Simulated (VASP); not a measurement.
# LiOs (Pm-3m) in VASP: a series of runs

One crystal, LiOs, is run at these levels: r2SCAN; tasks: relaxation of cell and atoms, single point.

All numbers are computed with VASP 6.6.1; they aren't measurements. Logs are shortened: lines on timing, memory, paths and dates and some standing lists are left out, and cuts for length are marked.

## Step 1: Starting point

It takes space group Pm-3m (No. 221, cubic). Conventional cell: a = 2.967 Å, b = 2.967 Å, c = 2.967 Å, α = 90.00°, β = 90.00°, γ = 90.00°. Li (site symmetry m-3m) has 8 Os at 2.57 Å as nearest neighbours. Os (site symmetry m-3m) has 8 Li at 2.57 Å as nearest neighbours.

The cell was built by a generator and needn't be a form met in nature.

## Step 2: Relaxation of cell and atoms, r2SCAN

File POSCAR:

```
LiOs
1.0
    2.9667958935      0.0000000000      0.0000000000
    0.0000000000      2.9667958935      0.0000000000
    0.0000000000      0.0000000000      2.9667958935
Li Os
1 1
Direct
    0.0000000000      0.0000000000      0.0000000000
    0.5000000000      0.5000000000      0.5000000000
```

File INCAR.step1:

```
SYSTEM = LiOs
ALGO = Normal
EDIFF = 1E-4
ENCUT = 600
GGA = PE
ISMEAR = 0
LASPH = .True.
LCHARG = .False.
LREAL = .False.
LWAVE = .True.
NELM = 60
PREC = Accurate
SIGMA = 0.1
```

File INCAR.step2:

```
SYSTEM = LiOs
ALGO = Normal
EDIFF = 1E-6
EDIFFG = -0.04
ENCUT = 600
IBRION = 2
ISIF = 3
ISMEAR = 0
ISTART = 1
LASPH = .True.
LCHARG = .False.
LMIXTAU = .True.
LREAL = .False.
LWAVE = .False.
METAGGA = R2SCAN
NELM = 60
NSW = 90
PREC = Accurate
SIGMA = 0.1
```

File KPOINTS:

```
k-points
0
Gamma
  6 6 6
  0 0 0
```

Potentials or basis: VASP PAW PBE potentials, release 64 (Li_sv, Os).

Command:

```
> cat potpaw_PBE.64/Li_sv/POTCAR potpaw_PBE.64/Os/POTCAR > POTCAR
> cp INCAR.step1 INCAR
> mpirun -np 1 vasp_std > vasp.out
> cp INCAR.step2 INCAR
> mpirun -np 1 vasp_std > vasp.out
```

OUTCAR:

```text
SYSTEM = LiOs
   EDIFF = 1E-6
   EDIFFG = -0.04
   ENCUT = 600
   IBRION = 2
   ISIF = 3
   ISMEAR = 0
   ISTART = 1
   LASPH = .True.
   LREAL = .False.
   METAGGA = R2SCAN
   NELM = 60
   NSW = 90
   PREC = Accurate

 ion  position               nearest neighbor table
   1  0.000  0.000  0.000-   2 2.57   2 2.57   2 2.57   2 2.57   2 2.57   2 2.57   2 2.57   2 2.57

   2  0.500  0.500  0.500-   1 2.57   1 2.57   1 2.57   1 2.57   1 2.57   1 2.57   1 2.57   1 2.57

  LATTYP: Found a simple cubic cell.
 ALAT       =     2.9667958935

  Lattice vectors:

 A1 = (   2.9667958935,   0.0000000000,   0.0000000000)
 A2 = (   0.0000000000,   2.9667958935,   0.0000000000)
 A3 = (   0.0000000000,   0.0000000000,   2.9667958935)

Analysis of symmetry for initial positions (statically):
=====================================================================
 Subroutine PRICEL returns:
 Original cell was already a primitive cell.

 Routine SETGRP: Setting up the symmetry group for a
 simple cubic supercell.

 Subroutine GETGRP returns: Found 48 space group operations
 (whereof 48 operations were pure point group operations)
 out of a pool of 48 trial point group operations.

The static configuration has the point symmetry O_h .

Analysis of symmetry for dynamics (positions and initial velocities):
=====================================================================
 Subroutine PRICEL returns:
 Original cell was already a primitive cell.

 Routine SETGRP: Setting up the symmetry group for a
 simple cubic supercell.

 Subroutine GETGRP returns: Found 48 space group operations
 (whereof 48 operations were pure point group operations)
 out of a pool of 48 trial point group operations.

The dynamic configuration has the point symmetry O_h .

 Subroutine INISYM returns: Found 48 space group operations
 (whereof 48 operations are pure point group operations),
 and found     1 'primitive' translations

----------------------------------------------------------------------------------------

                                     Primitive cell

  volume of cell :      26.1134

  direct lattice vectors                    reciprocal lattice vectors
     2.966795894  0.000000000  0.000000000     0.337063969  0.000000000  0.000000000
     0.000000000  2.966795894  0.000000000     0.000000000  0.337063969  0.000000000
     0.000000000  0.000000000  2.966795894     0.000000000  0.000000000  0.337063969

  length of vectors
     2.966795894  2.966795894  2.966795894     0.337063969  0.337063969  0.337063969

  position of ions in fractional coordinates (direct lattice)
     0.000000000  0.000000000  0.000000000
     0.500000000  0.500000000  0.500000000

  ion indices of the primitive-cell ions
   primitive index   ion index
                 1           1
                 2           2

----------------------------------------------------------------------------------------

 KPOINTS: k-points

Automatic generation of k-mesh.
 Grid dimensions read from file:
 generate k-points for:    6    6    6

 Generating k-lattice:

  Cartesian coordinates                     Fractional coordinates (reciprocal lattice)
     0.056177328  0.000000000  0.000000000     0.166666667  0.000000000  0.000000000
     0.000000000  0.056177328  0.000000000     0.000000000  0.166666667  0.000000000
     0.000000000  0.000000000  0.056177328     0.000000000  0.000000000  0.166666667

  Length of vectors
     0.056177328  0.056177328  0.056177328

  Shift w.r.t. Gamma in fractional coordinates (k-lattice)
     0.000000000  0.000000000  0.000000000

 Subroutine IBZKPT returns following result:
 ===========================================

 Found     20 irreducible k-points:

 Following reciprocal coordinates:
            Coordinates               Weight
  0.000000  0.000000  0.000000      1.000000
  0.166667  0.000000  0.000000      6.000000
  0.333333  0.000000  0.000000      6.000000
  0.500000  0.000000  0.000000      3.000000
  0.166667  0.166667  0.000000     12.000000
  0.333333  0.166667  0.000000     24.000000
[... 12 lines left out ...]
  0.500000  0.500000  0.333333      6.000000
  0.500000  0.500000  0.500000      1.000000
   k-points           NKPTS =     20   k-points in BZ     NKDIM =     20   number of bands    NBANDS=      9
   number of dos      NEDOS =    301   number of ions     NIONS =      2
   total plane-waves  NPLWV =  13824
   dimension x,y,z NGX =    24 NGY =   24 NGZ =   24
   dimension x,y,z NGXF=    48 NGYF=   48 NGZF=   48
   ions per type =               1   1
   NGX,Y,Z   is equivalent  to a cutoff of  13.45, 13.45, 13.45 a.u.
   NGXF,Y,Z  is equivalent  to a cutoff of  26.90, 26.90, 26.90 a.u.
 SYSTEM =  LiOs
   PREC   = accura    normal or accurate (medium, high low for compatibility)
   ISTART =      1    job   : 0-new  1-cont  2-samecut
   ICHARG =      0    charge: 1-file 2-atom 10-const
   ISPIN  =      1    spin polarized calculation?
   LNONCOLLINEAR =      F non collinear calculations
   LSORBIT =      F    spin-orbit coupling
   LASPH  =      T    aspherical Exc in radial PAW
   ENCUT  =  600.0 eV  44.10 Ry    6.64 a.u.   5.93  5.93  5.93*2*pi/ulx,y,z
   NELM   =     60;   NELMIN=  2; NELMDL=  0     # of ELM steps
   EDIFF  = 0.1E-05   stopping-criterion for ELM
   LREAL  =      F    real-space projection
   EDIFFG = -.4E-01   stopping-criterion for IOM
   NSW    =     90    number of steps for IOM
   IBRION =      2    ionic relax: 0-MD 1-quasi-New 2-CG
   NFREE  =      1    steps in history (QN), initial steepest desc. (CG)
   ISIF   =      3    stress and relaxation
   ISYM   =      2    0-nonsym 1-usesym 2-fastsym
   POTIM  = 0.5000    time-step for ionic-motion
   TEBEG  =    0.0;   TEEND  =   0.0 temperature during run
   PSTRESS=    0.0 pullay stress
   NELECT =      11.0000    total number of electrons
   NUPDOWN=      -1.0000    fix difference up-down
   EMIN   =  10.00;   EMAX   =-10.00  energy-range for DOS
   EFERMI =   0.00;   METHOD = LEGACY
   ISMEAR =     0;   SIGMA  =   0.10  broadening in eV -4-tet -1-fermi 0-gaus
   EFERMI_NEDOS =   21; number of points for ismear=-14 and -15
   IALGO  =     38    algorithm
   IMIX   =      4    mixing-type and parameters
     AMIX     =   0.40;   BMIX     =  1.00
     AMIX_MAG =   1.60;   BMIX_MAG =  1.00
  volume/ion in A,a.u.               =      13.06        88.11
  Fermi-wavevector in a.u.,A,eV,Ry     =   1.227208  2.319086 20.490900  1.506039
  Thomas-Fermi vector in A             =   2.362180
   LORBIT       =      0    0 simple, 1 ext, 2 COOP (PROOUT), +10 PAW based schemes
   METAGGA = R2SCAN    functional components
   LHFCALC =     F    Hartree Fock is set to
   AEXX    =    0.0000 exact exchange contribution
   IVDW    =     0    specifies the selected vdW correction
   LEPSILON=     F    determine dielectric tensor
   LRPA    =     F    only Hartree local field effects (RPA)
 conjugate gradient relaxation of ions
 non-spin polarized calculation
 Gauss-broadening in eV      SIGMA  =   0.10
  energy-cutoff  :      600.00
  volume of cell :       26.11
 maximum number of plane-waves:       912
 NGX is ok and might be reduce to    24
   NGX = 11   NGY = 11   NGZ = 11

--------------------------------------- Ionic step        1  -------------------------------------------

 number of electron      11.0000007 magnetization

 Free energy of the ion-electron system (eV)
  ---------------------------------------------------
  ext. energy  EPLUGINS =         0.00000000
  ---------------------------------------------------
  free energy    TOTEN  =       -53.49376775 eV

  energy without entropy =      -53.47194102  energy(sigma->0) =      -53.48285438

------------------------ aborting loop because EDIFF is reached ----------------------------------------

  FORCE on cell =-STRESS in cart. coord.  units (eV):
  Direction    XX          YY          ZZ          XY          YZ          ZX
  --------------------------------------------------------------------------------------
  -------------------------------------------------------------------------------------
  Total       -2.0916446     -2.0916446     -2.0916446     -0.0000000     -0.0000000     -0.0000000
  in kB     -128.3321491   -128.3321491   -128.3321491     -0.0000000     -0.0000000     -0.0000000
  external PRESSURE =    -128.3321491 kB  Pullay stress =       0.0000000 kB

 VOLUME and BASIS-vectors are now :
 -----------------------------------------------------------------------------
  energy-cutoff  :      600.00
  volume of cell :       26.11
      direct lattice vectors                 reciprocal lattice vectors
     2.966795894  0.000000000  0.000000000     0.337063969  0.000000000  0.000000000
     0.000000000  2.966795894  0.000000000     0.000000000  0.337063969  0.000000000
     0.000000000  0.000000000  2.966795894     0.000000000  0.000000000  0.337063969
[... 37 lines left out ...]
 POSITION                                       TOTAL-FORCE (eV/Angst)
 -----------------------------------------------------------------------------------
      0.00000      0.00000      0.00000        -0.000000      0.000000      0.000000
      1.40856      1.40856      1.40856         0.000000     -0.000000      0.000000
 -----------------------------------------------------------------------------------
    total drift:                                0.000000     -0.000000     -0.000000

  FREE ENERGIE OF THE ION-ELECTRON SYSTEM (eV)
  ---------------------------------------------------
  free  energy   TOTEN  =       -53.5495339181 eV

  energy  without entropy=      -53.5341012336  energy(sigma->0) =      -53.54181758

--------------------------------------- Ionic step        3  -------------------------------------------

 number of electron      10.9999990 magnetization

 Free energy of the ion-electron system (eV)
  ---------------------------------------------------
  ext. energy  EPLUGINS =         0.00000000
  ---------------------------------------------------
  free energy    TOTEN  =       -53.60145924 eV

  energy without entropy =      -53.58360516  energy(sigma->0) =      -53.59253220

 E-fermi :   5.7945     XC(G=0): -13.1090

 val. band max:        5.7233799057   @ k =   0.3333   0.3333   0.1667
 cond. band min:       5.8310071057   @ k =   0.3333   0.3333   0.1667
 fundamental gap:      0.1076272000
 Fermi energy:         5.7944904288

 k-point     1 :       0.0000    0.0000    0.0000
  band No.  band energies     occupation
      1     -40.1339      2.00000
      2      -1.9781      2.00000
      3       1.6544      2.00000
      4       1.6544      2.00000
      5       6.9818      0.00000
      6       6.9818      0.00000
      7       6.9818      0.00000
      8      15.4252      0.00000
      9      15.4252      0.00000

 k-point     2 :       0.1667    0.0000    0.0000
  band No.  band energies     occupation
      1     -40.1278      2.00000
      2      -1.4876      2.00000
      3       1.8152      2.00000
      4       2.1562      2.00000
      5       6.2486      0.00000
      6       6.2486      0.00000
      7       7.0395      0.00000
      8      13.9210      0.00000
      9      16.7125      0.00000
[... 236 lines left out ...]
 POSITION                                       TOTAL-FORCE (eV/Angst)
 -----------------------------------------------------------------------------------
      0.00000      0.00000      0.00000        -0.000000      0.000000      0.000000
      1.43723      1.43723      1.43723         0.000000     -0.000000      0.000000
 -----------------------------------------------------------------------------------
    total drift:                                0.000000     -0.000000     -0.000000

  FREE ENERGIE OF THE ION-ELECTRON SYSTEM (eV)
  ---------------------------------------------------
  free  energy   TOTEN  =       -53.6014592446 eV

  energy  without entropy=      -53.5836051609  energy(sigma->0) =      -53.59253220

 reached required accuracy - stopping structural energy minimisation
```

Wall time 48 s (1 thread of Intel Xeon Platinum 8488C (Sapphire Rapids), shared host); peak memory 0.15 GiB.

What came out:

- Free energy: -53.6015 eV
- Relaxed volume: 11.88 Å³/atom
- Relaxed cell: a = 2.874 Å, b = 2.874 Å, c = 2.874 Å, α = 90.00°, β = 90.00°, γ = 90.00°
- Space group after relaxing (to 0.05 Å): Pm-3m (No. 221)
- Energy gained by relaxing: 53.8 meV/atom
- Ionic steps: 3
- Pressure after relaxing: 0.4 GPa
- Band gap on the k mesh: none (metal or under the smearing width)

The path:
```csv
step,energy change (eV),largest force (eV/Å),pressure (GPa),volume (Å³)
1,0.0000,0.0000,-12.83,26.11
2,-0.0558,0.0000,12.39,22.36
3,-0.1077,0.0000,0.38,23.75
```

Final structure:
```
Li Os
1.0
     2.87445    0.00000    0.00000
     0.00000    2.87445    0.00000
     0.00000    0.00000    2.87445
Li Os
1 1
Cartesian
  0.0000 0.0000 0.0000
  1.4372 1.4372 1.4372
```

Caveat: the cutoff is under 1.25 times the usual one of these potentials, so pressure, stress and relaxed cells hold a basis-set (Pulay) error; the PAW data sets were made with another functional, which shifts forces and pressure a little.

(Part 1 of 2 ends here.)
